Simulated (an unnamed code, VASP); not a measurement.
# SnSeS (1T-SnSSe bilayer, like faces together): VASP beside the unnamed code, part 2 of 2

Aim: how closely do two programs agree when they are given the same cell, functional and k mesh? The structure shown is the start of the unnamed-code relaxation below; VASP solves that cell, so the two are compared at the walk's first step.

VASP 6.6.1 and the unnamed code.

So far: Set-up; the unnamed code: relaxation, PBE with D3(BJ); VASP: single point, PBE with D3(BJ), start cell.

## Step 3: VASP: single point, PBE with D3(BJ), start cell (continued)

Level of this step: PBE with D3(BJ); plane waves and PAW (Se, Sn_d, S) (VASP).

Numbers of over 12 decimals in the logs are rounded to 6 here.

OUTCAR, selected parts (step 3):

```text
ion  position               nearest neighbor table
   1  0.667  0.333  0.421-   3 2.47   3 2.47   3 2.47
   2  1.000  1.000  0.579-   4 2.47   4 2.47   4 2.47
   3  1.000  1.000  0.447-   5 2.36   5 2.36   5 2.36   1 2.47   1 2.47   1 2.47
   4  0.333  0.667  0.553-   6 2.36   6 2.36   6 2.36   2 2.47   2 2.47   2 2.47
   5  0.333  0.667  0.467-   3 2.36   3 2.36   3 2.36
   6  0.667  0.333  0.533-   4 2.36   4 2.36   4 2.36

  LATTYP: Found a hexagonal cell.
 ALAT       =     3.7850000000
 C/A-ratio  =    11.9407508587

 Subroutine GETGRP returns: Found  6 space group operations
 (whereof  6 operations were pure point group operations)

The static configuration has the point symmetry C_3v.

 Found     19 irreducible k-points:

   k-points           NKPTS =     19   k-points in BZ     NKDIM =     19   number of bands    NBANDS=     32

   dimension x,y,z NGX =    28 NGY =   28 NGZ =  300
   dimension x,y,z NGXF=    56 NGYF=   56 NGZF=  600

   ENCUT  =  400.0 eV  29.40 Ry    5.42 a.u.   6.17  6.17 73.70*2*pi/ulx,y,z

   NELECT =      52.0000    total number of electrons

 k-points in reciprocal lattice and weights: Automatic mesh
   0.00000000  0.00000000  0.00000000       0.007
   0.08333333  0.00000000  0.00000000       0.042
   0.16666667  0.00000000  0.00000000       0.042
   0.25000000  0.00000000  0.00000000       0.042
   0.33333333  0.00000000  0.00000000       0.042
   0.41666667 -0.00000000  0.00000000       0.042
   0.50000000  0.00000000  0.00000000       0.021
   0.08333333  0.08333333  0.00000000       0.042
   0.16666667  0.08333333  0.00000000       0.083
[...]
0.33333333  0.25000000  0.00000000       0.083
   0.33333333  0.33333333  0.00000000       0.014

 dipolmoment           0.000000      0.000000     -0.000243 electrons x Angstroem

 average (electrostatic) potential at core
       1 -60.6994       2 -60.6956       3-110.2300       4-110.2302       5 -94.2954
       6 -94.3104

 E-fermi :  -2.5157

 k-point     1 :       0.0000    0.0000    0.0000
  band No.  band energies     occupation
    ...
     22      -4.7777      2.00000
     23      -4.7700      2.00000
     24      -4.7700      2.00000
     25      -4.6801      2.00000
     26      -3.7598      2.00000
     27      -2.0022      0.00007
     28      -1.9520      0.00003
     29      -0.2517      0.00000
     30      -0.1231      0.00000
     31       1.0799      0.00000
    ...

 k-point     2 :       0.0833    0.0000    0.0000
  band No.  band energies     occupation
    ...
     22      -5.0058      2.00000
     23      -4.5089      2.00000
     24      -4.4738      2.00000
     25      -4.1307      2.00000
     26      -3.4354      2.00000
     27      -1.5407      0.00000
     28      -1.4882      0.00000
     29      -0.1138      0.00000
     30       0.0801      0.00000
     31       1.0369      0.00000
    ...

 k-point     3 :       0.1667    0.0000    0.0000
  band No.  band energies     occupation
    ...
     22      -5.2047      2.00000
     23      -4.1349      2.00000
     24      -4.0670      2.00000
     25      -3.7264      2.00000
     26      -3.2379      2.00000
     27      -0.9933      0.00000
     28      -0.8596      0.00000
     29       0.1678      0.00000
     30       0.3145      0.00000
     31       1.5255      0.00000
    ...

 Edisp (eV)   -1.93647

  Total      28.16970    28.16970    20.60472     0.00000    -0.00000     0.00000
  in kB      80.48833    80.48832    58.87317     0.00000    -0.00000     0.00000
  external pressure =       73.28 kB  Pullay stress =        0.00 kB

  energy-cutoff  :      400.00
  volume of cell :      560.74
      direct lattice vectors                 reciprocal lattice vectors
     3.785000000  0.000000000  0.000000000     0.264200793  0.152536406  0.000000000
    -1.892500000  3.277906000  0.000000000     0.000000000  0.305072812  0.000000000
     0.000000000  0.000000000 45.195742000     0.000000000  0.000000000  0.022125978

 POSITION                                       TOTAL-FORCE (eV/Angst)
 -----------------------------------------------------------------------------------
      1.89250      1.09263     19.05000        -0.000000     -0.000000     -5.159036
      1.89250      3.27791     26.14574        -0.000000      0.000000      5.126434
      1.89250      3.27791     20.20344         0.000000     -0.000000      0.150641
      0.00000      2.18527     24.99230         0.000000      0.000000     -0.138483
      0.00000      2.18527     21.09787        -0.000000     -0.000000      5.054279
      1.89250      1.09263     24.09787         0.000000     -0.000000     -5.033835
 -----------------------------------------------------------------------------------
    total drift:                                0.000000      0.000719      0.000326

  FREE ENERGIE OF THE ION-ELECTRON SYSTEM (eV)
  ---------------------------------------------------
  free  energy   TOTEN  =       -21.4437379331 eV

  energy  without entropy=      -21.4437370606  energy(sigma->0) =      -21.44373750

 vacuum level on the upper side and lower side of the slab         2.737         2.741

 total charge
# of ion       s       p       d       tot
------------------------------------------
    1        1.478   2.510   0.052   4.040
    2        1.478   2.510   0.052   4.040
    3        1.036   1.328  10.297  12.661
    4        1.037   1.325  10.297  12.659
    5        1.359   2.500   0.000   3.860
    6        1.360   2.498   0.000   3.858
--------------------------------------------------
tot          7.748  12.671  20.698  41.117

[... 3 further parts left out ...]
```

## Step 4: Differences

Known differences besides the potentials themselves: the unnamed code cuts the interaction across the vacuum, VASP repeats the sheet with a dipole correction (LDIPOL); the data sets hold 72 valence electrons in the unnamed code (on its default PAW (the set named soft_2) files) and 52 in VASP; the cutoff is 420 eV in the unnamed code and 400 eV in VASP. Total energies have different zeros and are not compared.

Forces (eV/Å; atoms numbered as in POSCAR):

```csv
atom,"unnamed code x, y, z","VASP x, y, z"
Se1,"0.000, 0.000, -5.142","0.000, 0.000, -5.159"
Se2,"0.000, 0.000, 5.109","0.000, 0.000, 5.126"
Sn3,"0.000, 0.000, 0.130","0.000, 0.000, 0.151"
Sn4,"0.000, 0.000, -0.118","0.000, 0.000, -0.138"
S5,"0.000, 0.000, 5.059","0.000, 0.000, 5.054"
S6,"0.000, 0.000, -5.038","0.000, 0.000, -5.034"
```

The forces differ by 9.1 meV/Å r.m.s., which is 0.4 % of the r.m.s. force of 2.402 eV/Å (both taken over all components). Where the cell holds vacuum, a pressure given here is an average over it and none of the material.

## Step 5: What came out

```json
{
 "r.m.s. force difference (single point, PBE with D3(BJ), start cell)": "0.38 % of the r.m.s. force"
}
```

What this shows: The r.m.s. force difference is 0.38 % of the r.m.s. force (single point, PBE with D3(BJ), start cell), within the 3 % picked in this series as the mark of a large difference. The data sets hold unlike numbers of valence electrons (72 in the unnamed code and 52 in VASP), so part of the differences may come from the potentials. How closely two codes agree says nothing of how well the functional describes the real material.

Run times and hardware (SnSeS, 6 atoms, k-mesh 12×12×1), on shared hosts:

| program | run | level | cutoff | hardware | wall time |
| --- | --- | --- | --- | --- | --- |
| VASP | SCF | PBE+D3(BJ) | 400 eV | 2 MPI ranks of AMD EPYC 7R43 (Zen 3) | not given |
| unnamed code | cell relaxation | PBE-D3(BJ) | 420 eV | 4 threads of Intel Xeon Platinum 8559C (Emerald Rapids) | 81 s |

[Lines on the potential files, build, host, timing and source positions are cut from VASP's logs without a mark.]

[Logs are printed without paths, hosts, clocks, repeated set-up lines and the standing remarks that a program may print on its own settings, such as how far it seeks lower states.]

[Hosts, paths, dates, database ids (printed as entryN), source tags and the programs' standing remarks are cut or masked in the printed files.]

[VASP runs that did not converge can be left out without a line of their own.]
